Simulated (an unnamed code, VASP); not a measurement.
**HfO2 in two plane-wave programs**

One calculation is typed for both programs; each brings its own data sets. How far apart do they land? The cell is taken from a series of runs on this material, whose earlier steps may have relaxed, scaled, displaced or heated it; both programs get it as it stands.

Main program and level: unnamed code; plane waves, with VASP 6.6.1 beside it; PBE.

## (1) The structure

The cell holds 3 atoms: 1 Hf and 2 O. Its edges and angles: a = 3.025 Å, b = 3.025 Å, c = 28.700 Å, α = 90.0°, β = 90.0°, γ = 120.0°. Vacuum lies along c.

## (2) the unnamed code: zone-centre phonons, PBE, pair 1

The unnamed code runs on its PAW soft_1 files.

Second derivatives magnify differences that forces hide, and they need a tight electronic threshold.

File input.yaml:

```yaml
crystal:
  lattice:
    - [3.0246007359, 0.0, 0.0]
    - [-1.512300368, 2.6193810736, 0.0]
    - [0.0, 0.0, 28.7]
  atoms:
    - { symbol: Hf, position: [0.3333333333, 0.6666666667, 0.3484320557] }
    - { symbol: O, position: [0.6666666667, 0.3333333333, 0.3896129144] }
    - { symbol: O, position: [0.6666666667, 0.3333333333, 0.307251197] }
  periodic: [true, true, false]
kpoints:
  mp_grid: { grid: [12, 12, 1] }
hamiltonian:
  xc: pbe
  pseudopotentials: { kind: paw, paw: { folder: soft_1 } }
scf:
  occupations: { method: fixed }
output:
  eigenvalues: true
phonons:
  method: dfpt
```

Started as:

```sh
$ dft run input.yaml --threads 4 --pin off --max-ram 16384MiB --backend cpu --events-out ev --progress --plain --runs-dir out
```

Numbers of over 12 decimals in the logs are rounded to 6 here.

What it wrote:

```text
Warning: crystal.symmetry: narrowed to the stabiliser of the run's FFT grids — unitary ops 12 → 6. A phonons.method: dfpt run fills in the rows of the dynamical matrix that it does not solve by its symmetry operations, which is exact only for operations that map its FFT grids onto themselves: filled in by any other, the frequencies could depend on the order in which like atoms are typed, or, by more than the grids' own error, on where the crystal sits among the grids' points. Excluded: 6 operations. The run can therefore solve more perturbations, solve them on more k-points, or both, and cost more. [rest of the remark cut]
Engine: dft, aarch64-unknown-linux-gnu
Pseudopotentials: kind: paw
Pseudopotential: Hf, paw, valence charge 26, recommended cutoff 420 eV (normal), soft_1/Hf.paw
Pseudopotential: O, paw, valence charge 6, recommended cutoff 420 eV (normal), soft_1/O.paw
Functional definition: PBE
  parameter kappa = 0.804
  parameter beta = 0.066725
  exchange = pbe_x(kappa = kappa, mu = beta*pi^2/3)
  correlation = pbe_c(beta = beta)
Crystal: 3 atoms, lattice volume = 227.378 Å³
Basis set: ecut = 420 eV, 4391 PW (Γ), exchange–correlation on 48×48×384 points (8 copies of the dense FFT grid, shifted against one another)
Bands: 23, of which v1, the nominal top of the filled ones, is band 19 counted from 1 (18 counted from 0)
Symmetry: 12 space group operations
k-points: 43 of 144 (irreducible under 2 space group operations, time reversal used)
Non-local potential: Hf, projectors of the file, l = 0: 3, l = 1: 2, l = 2: 2, l = 3: 3
Non-local potential: O, projectors of the file, l = 0: 2, l = 1: 2, l = 2: 1
PAW form: soft (Blöchl's): semilocal exchange-correlation on the pseudo side does not see the compensation charge
PAW one-centre angular grid: Hf, 590 points (default); XC on 64 Gauss nodes
PAW one-centre angular grid: O, 110 points (default); XC on 64 Gauss nodes
Initial density: superposition of atomic densities (neutral atoms: chi_scale 0, normalization atom)
Initial wavefunctions: pseudopotential atomic-orbital guess
Functional: x = pbe(κ = 0.804, μ = 0.219515), c = pbe(β = 0.066725)
SCF iter   1: F=—  HF=-16863.820924 eV  |F-HF|=—  |Δ(HF+E_count)|=         —  Δρ=7.59e-2  dr2=1.46e1  ethr=3.10e-3  ⟨swp⟩=7.1  Hψ=5625  notcnv=0  defer=64
preconditioner: auto → Resta (q_TF=auto, 2.025 Å⁻¹)  ε∞=1.7  [insulator: Δε(μ)=5.407 eV  Ē_g=17.931 eV  n_scr=18 (ndim 8)  ℏωp=14.8 eV  f_vac=0.805  ε∞_Penn≈1.7  vacuum switching on, ρ_ref=2.3e-2 e/Å³]
SCF iter   2: F=—  HF=-16861.262143 eV  |F-HF|=—  |Δ(HF+E_count)|=    2.56e0  Δρ=5.55e-2  dr2=5.57e0  ethr=3.10e-3  ⟨swp⟩=5.5  Hψ=3767  notcnv=0  defer=50
SCF iter   3: F=—  HF=-16860.130263 eV  |F-HF|=—  |Δ(HF+E_count)|=    1.13e0  Δρ=1.23e-2  dr2=2.82e-1  ethr=3.10e-3  ⟨swp⟩=4.2  Hψ=2978  notcnv=0  defer=66
SCF iter   4: F=—  HF=-16860.100571 eV  |F-HF|=—  |Δ(HF+E_count)|=   2.97e-2  Δρ=4.24e-3  dr2=4.79e-2  ethr=7.41e-4  ⟨swp⟩=4.0  Hψ=2623  notcnv=0  defer=81
SCF iter   5: F=—  HF=-16860.086829 eV  |F-HF|=—  |Δ(HF+E_count)|=   1.37e-2  Δρ=1.33e-3  dr2=6.65e-3  ethr=1.26e-4  ⟨swp⟩=3.1  Hψ=2328  notcnv=0  defer=86
SCF iter   6: F=—  HF=-16860.085609 eV  |F-HF|=—  |Δ(HF+E_count)|=   1.22e-3  Δρ=3.93e-4  dr2=2.31e-4  ethr=1.75e-5  ⟨swp⟩=3.3  Hψ=2261  notcnv=0  defer=86
SCF iter   7: F=—  HF=-16860.085597 eV  |F-HF|=—  |Δ(HF+E_count)|=   1.23e-5  Δρ=1.04e-4  dr2=1.72e-5  ethr=6.08e-7  ⟨swp⟩=3.8  Hψ=2671  notcnv=0  defer=86
SCF iter   8: F=—  HF=-16860.085615 eV  |F-HF|=—  |Δ(HF+E_count)|=   1.83e-5  Δρ=3.95e-5  dr2=4.73e-6  ethr=4.53e-8  ⟨swp⟩=3.2  Hψ=2374  notcnv=0  defer=84
SCF iter   9: F=—  HF=-16860.085610 eV  |F-HF|=—  |Δ(HF+E_count)|=   5.31e-6  Δρ=7.29e-6  dr2=5.21e-8  ethr=1.24e-8  ⟨swp⟩=3.7  Hψ=2253  notcnv=0  defer=84
SCF iter  10: F=—  HF=-16860.085701 eV  |F-HF|=—  |Δ(HF+E_count)|=   9.16e-5  Δρ=1.14e-6  dr2=1.39e-9  ethr=1.37e-10  ⟨swp⟩=3.9  Hψ=2569  notcnv=0  defer=82
SCF iter  11: F=-16860.085701 eV  HF=-16860.085701 eV  |F-HF|=2.91e-11  |Δ(HF+E_count)|=  4.69e-10  Δρ=9.63e-8  dr2=1.61e-11  ethr=1.00e-12  ⟨swp⟩=17.8  Hψ=12450  notcnv=0
SCF 1 converged in 11 iterations: F = -16860.085701 eV  dr2 = 1.61e-11
  greatest PAW one-centre occupation: 0.999 electrons in one spin orbital (limit 2), on the Hf atom at site 0 (counted from 0), in its partial waves of l = 0
DFPT response loops at Γ: preconditioner auto → none (the input reference at scf.mixing.eps_inf says where Resta's filter doesn't serve); β = 0.50; Broyden in place of MSR1
SCF converged after 11 iterations
Free energy (F): -16860.085701 eV
Harris-Foulkes:  -16860.085701 eV  (|F-HF|=2.91e-11)
Internal energy: -16860.085701 eV  (E = F + TS)
E sigma→0 (E₀):  -16860.085701 eV
Fermi energy:    -8.454689 eV
--- Per-component energies (eV) ---
  E_band       = -859.340710
  E_kinetic    = 746.547226
  E_local      = -109983.459119  (includes V_loc(G=0)·N_el)
  E_nonlocal   = 167.907356
  E_hartree    = 54399.790653
  E_xc         = -410.616072
  E_vxc        = -438.660125  (∫ρ·V_xc dr)
  E_paw        = -8025.505084  (= ΣΔE_a)
  E_vpaw       = -151.258068  (= ΣTr[D̂ρ^β])
  E_aug_tail   = 0.001511  (compensation charges beyond the density's cutoff)
  E_ewald      = 46245.247828
  E_smearing   = -0.000000  (= −TS)
  E_closure    = -0.000000  (closes the sum)
  Σ components = -16860.085701   (vs F -16860.085701, Δ=0.00e0)
--- Band table (eV; the first three rows and the last of 43) ---
  k-point 0: bands = [... 15 lower, -11.3234, -9.9681, -9.9681, -8.7087, -4.5215, -2.5585, -2.0754, -2.0754]
  k-point 1: bands = [... 15 lower, -11.2094, -10.1099, -10.0680, -8.6272, -4.5019, -2.6218, -2.0202, -1.7349]
  k-point 2: bands = [... 15 lower, -10.9015, -10.4176, -10.3254, -8.5169, -4.9332, -1.8340, -1.8332, -1.6894]
  k-point 42: bands = [... 15 lower, -11.3236, -10.2103, -10.0804, -8.6025, -6.2326, -1.9759, -0.5927, 0.2162]
--- Phonons (Γ-DFPT): 6 representative perturbations + reference, on 43 of 144 k-points (Σ response iterations 29) ---
  ASR residual: 6.016e-5 → 0.000e0 eV/Å²; symmetrization residual: 3.696e-6 eV/Å²
  The last average, over the group as it would stand without the narrowing to the FFT grids, took up to 1.129e-5 eV/Å² of the zone centre's force constants
  ASR residual per site (eV/Å²): 6.02e-5 4.43e-5 4.55e-5
  Γ frequencies (cm⁻¹): 0.00 0.00 0.00 14.73 14.73 401.54 401.54 580.18 687.19
  non-analytic LO–TO correction: not included (Born effective charges unavailable; polar crystals: no LO–TO splitting at Γ)
```

It took 46 s on 4 threads of Arm Neoverse V2, shared host; peak memory 1.1 GiB.

Reading the cycles: dr2 is the Hartree energy of the density residual (eV), the measure of convergence; HF is the Harris–Foulkes estimate of the energy, which meets the free energy F at convergence.

[end of part 1 of 3]

[Lines on the potential files, build, host, timing and source positions are cut from VASP's logs without a mark.]

[Logs are printed without paths, hosts, clocks, repeated set-up lines and the standing remarks that a program may print on its own settings, such as how far it seeks lower states.]

[Hosts, paths, dates, database ids (printed as entryN), source tags and the programs' standing remarks are cut or masked in the printed files.]

[VASP runs that did not converge can be left out without a line of their own.]
